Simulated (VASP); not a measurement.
Level of theory: r2SCAN meta-GGA, VASP's PBE PAW potentials (set 64) (plane waves; VASP 6.6.1).

VASP ran on this input.

**KPOINTS**
```
Automatic mesh
0
Gamma
6 6 6
0 0 0
```

**POSCAR**
```
V3Ge
1
    4.7320073257     0.0000000000    -0.0000000000
    0.0000000000     4.7320073257    -0.0000000000
   -0.0000000000    -0.0000000000     4.7320073257
V Ge
6 2
Direct
  0.5000000000   0.2500000000   0.0000000000
  0.5000000000   0.7500000000   0.0000000000
  0.2500000000   0.0000000000   0.5000000000
  0.7500000000   0.0000000000   0.5000000000
  0.0000000000   0.5000000000   0.2500000000
  0.0000000000   0.5000000000   0.7500000000
  0.5000000000   0.5000000000   0.5000000000
  0.0000000000   0.0000000000   0.0000000000
```

INCAR:
```
IBRION  =  2   ! conjugate gradients
EDIFF  =  1E-6   ! SCF stop (eV)
ISMEAR  =  1   ! Methfessel-Paxton
LWAVE  =  .FALSE.
ISPIN  =  2   ! spin-polarised
PREC  =  Accurate
EDIFFG  =  -0.02
LCHARG  =  .FALSE.
LORBIT  =  10
LMAXMIX  =  4
NSW  =  60   ! most ionic steps
ENCUT  =  400   ! plane-wave cut-off (eV)
SIGMA  =  0.1   ! width (eV)
SYSTEM  =  V3Ge
LMIXTAU  =  .TRUE.
LASPH  =  .TRUE.
LREAL  =  .FALSE.   ! projection in real space or not
ISIF  =  3   ! ions, shape and volume
ALGO  =  Normal   ! blocked Davidson
METAGGA  =  R2SCAN
NELM  =  100
```

POTCAR, in this order: V_sv Ge_d (PBE.64 set). Program: vasp_std. The INCAR's line for the spin-polarised start is left out here.

What VASP printed:

OSZICAR:
```
       N       E                     dE             d eps       ncg     rms          rms(c)
DAV:   1     0.151263617778E+04    0.15126E+04   -0.50757E+04  6945   0.314E+03
DAV:   2     0.648154111606E+02   -0.14478E+04   -0.14159E+04  5048   0.888E+02
DAV:   3    -0.133538726573E+03   -0.19835E+03   -0.19230E+03  5786   0.252E+02
DAV:   4    -0.145951005551E+03   -0.12412E+02   -0.12135E+02  6168   0.676E+01
DAV:   5    -0.146346616963E+03   -0.39561E+00   -0.39362E+00  6256   0.131E+01    0.582E+01
DAV:   6    -0.119623440888E+03    0.26723E+02   -0.95940E+01  5458   0.608E+01    0.653E+00
DAV:   7    -0.113718288067E+03    0.59052E+01   -0.54954E+00  5718   0.161E+01    0.368E+00
DAV:   8    -0.116444247878E+03   -0.27260E+01   -0.15857E+00  5529   0.671E+00    0.235E+00
DAV:   9    -0.115625927076E+03    0.81832E+00   -0.58478E-01  5541   0.445E+00    0.104E+00
DAV:  10    -0.115610591398E+03    0.15336E-01   -0.28128E-02  6369   0.968E-01    0.747E-01
DAV:  11    -0.115596777375E+03    0.13814E-01   -0.12631E-01  5678   0.207E+00    0.640E-01
DAV:  12    -0.115623766937E+03   -0.26990E-01   -0.87640E-02  5348   0.178E+00    0.114E-01
DAV:  13    -0.115623963115E+03   -0.19618E-03   -0.14104E-03  7130   0.230E-01    0.781E-02
DAV:  14    -0.115623849160E+03    0.11396E-03   -0.30828E-04  5704   0.101E-01    0.290E-02
DAV:  15    -0.115623905577E+03   -0.56416E-04   -0.84520E-05  6466   0.472E-02    0.991E-03
DAV:  16    -0.115624051508E+03   -0.14593E-03   -0.10193E-04  5481   0.558E-02    0.558E-03
DAV:  17    -0.115624050272E+03    0.12360E-05   -0.42897E-06  4603   0.131E-02    0.422E-03
DAV:  18    -0.115624049466E+03    0.80595E-06   -0.23487E-06  4065   0.912E-03
   1 F= -.11562405E+03 E0= -.11562655E+03  d E =-.115624E+03  mag=     0.9260
```

File OUTCAR:
```
------------------------ aborting loop because EDIFF is reached ----------------------------------------
  FORCE on cell =-STRESS in cart. coord.  units (eV):
  Direction    XX          YY          ZZ          XY          YZ          ZX
  --------------------------------------------------------------------------------------
  Total       -0.0308396     -0.0308396     -0.0308396      0.0000000     -0.0000000     -0.0000000
  in kB       -0.4663194     -0.4663194     -0.4663194      0.0000000     -0.0000000     -0.0000000
  external PRESSURE =      -0.4663194 kB  Pullay stress =       0.0000000 kB
  volume of cell :      105.96
      direct lattice vectors                 reciprocal lattice vectors
     4.732007326  0.000000000  0.000000000     0.211326807  0.000000000  0.000000000
     0.000000000  4.732007326  0.000000000     0.000000000  0.211326807  0.000000000
     0.000000000  0.000000000  4.732007326     0.000000000  0.000000000  0.211326807
 POSITION                                       TOTAL-FORCE (eV/Angst)
 -----------------------------------------------------------------------------------
      2.36600      1.18300      0.00000        -0.000000     -0.000000      0.000000
      2.36600      3.54901      0.00000        -0.000000      0.000000     -0.000000
      1.18300      0.00000      2.36600         0.000000     -0.000000     -0.000000
      3.54901      0.00000      2.36600        -0.000000     -0.000000      0.000000
      0.00000      2.36600      1.18300         0.000000      0.000000      0.000000
      0.00000      2.36600      3.54901         0.000000     -0.000000     -0.000000
      2.36600      2.36600      2.36600        -0.000000      0.000000     -0.000000
      0.00000      0.00000      0.00000        -0.000000      0.000000     -0.000000
 -----------------------------------------------------------------------------------
    total drift:                                0.000000     -0.000000      0.000000
  FREE ENERGIE OF THE ION-ELECTRON SYSTEM (eV)
  ---------------------------------------------------
  free  energy   TOTEN  =      -115.6240494657 eV

  energy  without entropy=     -115.6315573636  energy(sigma->0) =     -115.62655210

 total charge

# of ion       s       p       d       tot
------------------------------------------
    1        2.288   6.239   3.119  11.646
    2        2.288   6.239   3.119  11.646
    3        2.288   6.239   3.119  11.646
    4        2.288   6.239   3.119  11.646
    5        2.288   6.239   3.119  11.646
    6        2.288   6.239   3.119  11.646
    7        1.066   1.469  10.088  12.623
    8        1.066   1.469  10.088  12.623
--------------------------------------------------
tot         15.859  40.375  38.890  95.124

 magnetization (x)

# of ion       s       p       d       tot
------------------------------------------
    1        0.001   0.009   0.123   0.134
    2        0.001   0.009   0.123   0.134
    3        0.001   0.009   0.123   0.134
    4        0.001   0.009   0.123   0.134
    5        0.001   0.009   0.123   0.134
    6        0.001   0.009   0.123   0.134
    7       -0.003  -0.011   0.003  -0.010
    8       -0.003  -0.011   0.003  -0.010
--------------------------------------------------
tot          0.004   0.034   0.746   0.783

 reached required accuracy - stopping structural energy minimisation
```
(Selected blocks of OUTCAR.)

The run has a spin-polarised start.

The structure comes from a computed database's V3Ge entry (Pm-3n); how it stands against other phases isn't given here. It was relaxed first. The start is the result of an earlier pass.
